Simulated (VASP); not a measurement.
# TiSnS4 (P4/mmm) in VASP: notebook, part 2 of 2

VASP 6.6.1.

## Step 4: Relaxation of cell and atoms, PBE

This run uses another cell than the first one, of 20.00 Å³/atom, 1.049 times its volume.

The input, INCAR:

```
  PREC = Normal
  ENCUT = 520
  EDIFF = 1E-4
  ISMEAR = 0
  SIGMA = 0.15
  LREAL = F
  LASPH = T
  NELM = 60
  ALGO = Fast
  ISIF = 3
  LWAVE = F
  LCHARG = F
  GGA = PE
  IBRION = 2
  NSW = 24
  EDIFFG = -0.08
```

The input, KPOINTS:

```
regular mesh
0
Gamma
  3 3 4
```

The input, POSCAR:

```
TiSnS4
1.0
    3.9150179500     -3.9819619900      0.0000000000
    3.9150179500      3.9819619900      0.0000000000
    0.0000000000      0.0000000000      3.8484206900
Ti Sn S
1 1 4
Direct
    0.5000000000      0.5000000000      0.5000000000
    0.0000000000      0.0000000000      0.0000000000
    0.3063420100      0.3063420100      0.0000000000
    0.1917250100      0.8082749900      0.5000000000
    0.8082749900      0.1917250100      0.5000000000
    0.6936579900      0.6936579900      0.0000000000
```

Potentials or basis: VASP PAW PBE potentials, release 64 (Ti_sv, Sn_d, S).

The run is started by

```
cat potpaw_PBE.64/Ti_sv/POTCAR potpaw_PBE.64/Sn_d/POTCAR potpaw_PBE.64/S/POTCAR > POTCAR
mpirun -np 1 vasp_std > vasp.out
```

OUTCAR:

```text
PREC = Normal
   ENCUT = 520
   EDIFF = 1E-4
   ISMEAR = 0
   LREAL = F
   LASPH = T
   NELM = 60
   ISIF = 3
   GGA = PE
   IBRION = 2
   NSW = 24
   EDIFFG = -0.08

 ion  position               nearest neighbor table
   1  0.500  0.500  0.500-   3 2.45   6 2.45   3 2.45   6 2.45   5 2.46   4 2.46
   2  0.000  0.000  0.000-   3 2.40   6 2.40   5 2.46   4 2.46   4 2.46   5 2.46
   3  0.306  0.306  0.000-   2 2.40   1 2.45   1 2.45
   4  0.192  0.808  0.500-   1 2.46   2 2.46   2 2.46
   5  0.808  0.192  0.500-   1 2.46   2 2.46   2 2.46
   6  0.694  0.694  0.000-   2 2.40   1 2.45   1 2.45

  LATTYP: Found a base centered orthorhombic cell.
 ALAT       =     7.8300359000
 B/A-ratio  =     1.0170992932
 C/A-ratio  =     0.4914946418

  Lattice vectors:

 A1 = (   3.9150179500,  -3.9819619900,   0.0000000000)
 A2 = (   3.9150179500,   3.9819619900,   0.0000000000)
 A3 = (   0.0000000000,   0.0000000000,   3.8484206900)

Analysis of symmetry for initial positions (statically):
=====================================================================
 Subroutine PRICEL returns:
 Original cell was already a primitive cell.

 Routine SETGRP: Setting up the symmetry group for a
 base centered orthorhombic supercell.

 Subroutine GETGRP returns: Found  8 space group operations
 (whereof  8 operations were pure point group operations)
 out of a pool of  8 trial point group operations.

The static configuration has the point symmetry D_2h.

Analysis of symmetry for dynamics (positions and initial velocities):
=====================================================================
 Subroutine PRICEL returns:
 Original cell was already a primitive cell.

 Routine SETGRP: Setting up the symmetry group for a
 base centered orthorhombic supercell.

 Subroutine GETGRP returns: Found  8 space group operations
 (whereof  8 operations were pure point group operations)
 out of a pool of  8 trial point group operations.

The dynamic configuration has the point symmetry D_2h.

 Subroutine INISYM returns: Found  8 space group operations
 (whereof  8 operations are pure point group operations),
 and found     1 'primitive' translations

[... 112 lines left out ...]
  Thomas-Fermi vector in A             =   2.357920
   LORBIT       =      0    0 simple, 1 ext, 2 COOP (PROOUT), +10 PAW based schemes
   GGA     = PE    functional components
   LHFCALC =     F    Hartree Fock is set to
   AEXX    =    0.0000 exact exchange contribution
   IVDW    =     0    specifies the selected vdW correction
   LEPSILON=     F    determine dielectric tensor
   LRPA    =     F    only Hartree local field effects (RPA)
 conjugate gradient relaxation of ions
 non-spin polarized calculation
 RMM-DIIS sequential band-by-band and
 Gauss-broadening in eV      SIGMA  =   0.15
  energy-cutoff  :      520.00
  volume of cell :      119.99
 maximum number of plane-waves:      3243
   NGX = 21   NGY = 21   NGZ = 15

--------------------------------------- Ionic step        1  -------------------------------------------

 number of electron      49.9999988 magnetization

 Free energy of the ion-electron system (eV)
  ---------------------------------------------------
  ext. energy  EPLUGINS =         0.00000000
  ---------------------------------------------------
  free energy    TOTEN  =       -31.37766001 eV

  energy without entropy =      -31.36348545  energy(sigma->0) =      -31.37057273

 E-fermi :   5.7023     XC(G=0): -10.0672

 val. band max:        5.6465100959   @ k =  -0.3333   0.3333   0.0000
 cond. band min:       5.7286644388   @ k =   0.0000   0.0000   0.0000
 fundamental gap:      0.0821543429
 Fermi energy:         5.7023330052

 k-point     1 :       0.0000    0.0000    0.0000
  band No.  band energies     occupation
      1     -52.0441      2.00000
      2     -28.2875      2.00000
      3     -28.2758      2.00000
      4     -28.1992      2.00000
      5     -15.9677      2.00000
      6     -15.8513      2.00000
[... 498 lines left out ...]
  FREE ENERGIE OF THE ION-ELECTRON SYSTEM (eV)
  ---------------------------------------------------
  free  energy   TOTEN  =       -31.9793236713 eV

  energy  without entropy=      -31.9671382182  energy(sigma->0) =      -31.97323094

[... ionic steps 4 to 9 ...]

--------------------------------------- Ionic step       10  -------------------------------------------

 number of electron      49.9999982 magnetization

------------------------ aborting loop because EDIFF is reached ----------------------------------------
[... 75 lines left out ...]
--------------------------------------- Ionic step       12  -------------------------------------------

 number of electron      49.9999973 magnetization

 Free energy of the ion-electron system (eV)
  ---------------------------------------------------
  ext. energy  EPLUGINS =         0.00000000
  ---------------------------------------------------
  free energy    TOTEN  =       -32.13461269 eV

  energy without entropy =      -32.13281450  energy(sigma->0) =      -32.13371360

 E-fermi :   4.7959     XC(G=0):  -9.6150

 val. band max:        4.5998338264   @ k =   0.0000   0.0000   0.0000
 cond. band min:       5.0050377995   @ k =   0.0000   0.0000   0.0000
 fundamental gap:      0.4052039730
 Fermi energy:         4.7958724728

 k-point     1 :       0.0000    0.0000    0.0000
  band No.  band energies     occupation
      1     -52.9514      2.00000
      2     -29.1726      2.00000
      3     -29.1643      2.00000
      4     -29.1568      2.00000
      5     -17.0031      2.00000
      6     -16.9230      2.00000
[... 418 lines left out ...]
  FREE ENERGIE OF THE ION-ELECTRON SYSTEM (eV)
  ---------------------------------------------------
  free  energy   TOTEN  =       -32.1346126933 eV

  energy  without entropy=      -32.1328144997  energy(sigma->0) =      -32.13371360

 reached required accuracy - stopping structural energy minimisation
```

OSZICAR:

```text
N       E                     dE             d eps       ncg     rms          rms(c)
DAV:   1     0.555644182399E+03    0.55564E+03   -0.23442E+04   732   0.192E+03
[... 142 lines left out ...]
DAV:   1    -0.321497301873E+02   -0.18234E-01   -0.75818E-01   896   0.801E+00    0.102E+00
RMM:   2    -0.321409541541E+02    0.87760E-02   -0.70332E-02   872   0.227E+00    0.558E-01
RMM:   3    -0.321367093996E+02    0.42448E-02   -0.20308E-02   897   0.106E+00    0.365E-01
RMM:   4    -0.321343578656E+02    0.23515E-02   -0.11520E-02   897   0.799E-01    0.118E-01
RMM:   5    -0.321345017464E+02   -0.14388E-03   -0.30330E-03  1002   0.341E-01    0.966E-02
RMM:   6    -0.321345822710E+02   -0.80525E-04   -0.11649E-03   705   0.176E-01    0.602E-02
RMM:   7    -0.321346126933E+02   -0.30422E-04   -0.43857E-04   556   0.115E-01
  12 F= -.32134613E+02 E0= -.32133714E+02  d E =-.316875E-02
```

CONTCAR:

```text
TiSnS4
   1.00000000000000
     4.2494544337184266   -4.1851146442546829    0.0000000000000000
     4.2494544337184266    4.1851146442546829    0.0000000000000000
     0.0000000000000000    0.0000000000000000    3.6917738144823011
  Ti              Sn              S
     1     1     4
Direct
     0.5000000000000000    0.5000000000000000    0.5000000000000000
     0.0000000000000000    0.0000000000000000    1.0000000000000000
     0.3167201694870214    0.3167201694870214    0.0000000000000000
     0.2039871879985409    0.7960128120014590    0.5000000000000000
     0.7960128120014590    0.2039871879985409    0.5000000000000000
     0.6832798305129787    0.6832798305129787    0.0000000000000000

  0.00000000E+00  0.00000000E+00  0.00000000E+00
  0.00000000E+00  0.00000000E+00  0.00000000E+00
  0.00000000E+00  0.00000000E+00  0.00000000E+00
  0.00000000E+00  0.00000000E+00  0.00000000E+00
  0.00000000E+00  0.00000000E+00  0.00000000E+00
  0.00000000E+00  0.00000000E+00  0.00000000E+00
```

Wall time 3.2 min (1 thread of Intel Xeon Platinum 8259CL at 2.50GHz (Skylake/Cascade Lake), shared host); peak memory 0.2 GiB.

Results:

```yaml
Free_energy: -32.1346 eV
Relaxed_volume: 21.89 Å³/atom
Relaxed_cell: a = 5.964 Å, b = 5.964 Å, c = 3.692 Å, α = 90.00°, β = 90.00°, γ = 89.13°
Space_group_after_relaxing_to_0.05_Å: Cmmm (No. 65)
Energy_gained_by_relaxing: 126.2 meV/atom
Ionic_steps: 12
Pressure_after_relaxing: 0.1 GPa
Largest_force_after_relaxing: 0.069 eV/Å
Band_gap_on_the_k_mesh: 0.41 eV, direct
```

Forces on the atoms (eV/Å):
```
Ti   0.000  0.000  0.000
Sn   0.000  0.000  0.000
S   -0.069  0.000  0.000
S    0.000 -0.021  0.000
S    0.000  0.021  0.000
S    0.069  0.000  0.000
```

Step by step:
```tsv
step	energy change (eV)	largest force (eV/Å)	pressure (GPa)	volume (Å³)
1	0.0000	1.9746	8.18	119.99
2	-0.5472	0.3216	-4.44	138.51
3	-0.6017	0.5047	-2.13	133.54
4	-0.7226	0.1688	0.32	130.40
5	-0.7255	0.2921	0.76	129.89
6	-0.7488	0.2065	0.16	131.19
7	-0.7497	0.1131	-0.66	132.86
8	-0.7536	0.1544	-0.45	132.10
9	-0.7536	0.1706	-0.29	131.95
10	-0.7539	0.1481	-0.38	132.00
11	-0.7538	0.1410	-0.33	132.06
12	-0.7570	0.0686	0.07	131.31
```

Final structure:
```
Ti Sn S
1.0
     4.24945   -4.18511    0.00000
     4.24945    4.18511    0.00000
     0.00000    0.00000    3.69177
Ti Sn S
1 1 4
Cartesian
  4.2495 0.0000 1.8459
  0.0000 0.0000 3.6918
  2.6918 0.0000 0.0000
  4.2495 2.4777 1.8459
  4.2495 -2.4777 1.8459
  5.8071 0.0000 0.0000
```

Caveat: spin-orbit coupling is left out, which moves the levels of the heavy elements; an odd mesh through Γ misses points on the zone boundary, where band edges often lie; the relaxation stopped at a loose force limit of 0.08 eV/Å, so its end isn't a converged minimum.

## Step 5: Overview

```csv
k mesh,mesh quality,gap on the mesh (eV),pressure (GPa),relaxed volume (Å³/atom),largest force (eV/Å)
4 × 4 × 2,coarse,none,0.4,17.73,0.05
4 × 4 × 4,coarse,none,-0.1,20.53,0.08
3 × 3 × 4,not flagged,0.41,0.1,21.89,0.07
```

Alike in all rows: task relaxation of cell and atoms; level PBE; potentials or basis VASP PAW PBE potentials, release 64 (Ti_sv, Sn_d, S); no spin polarisation; cell relaxed; cutoff (eV) 520; smearing gaussian 0.15 eV.

Caveats: some runs use coarse meshes; the relaxation stopped at a loose force limit of 0.08 eV/Å, so its end isn't a converged minimum; spin-orbit coupling is left out, which moves the levels of the heavy elements (some runs); an odd mesh through Γ misses points on the zone boundary, where band edges often lie (some runs).

Total energies depend on the potentials used, so only differences within one code and one set of settings carry meaning.
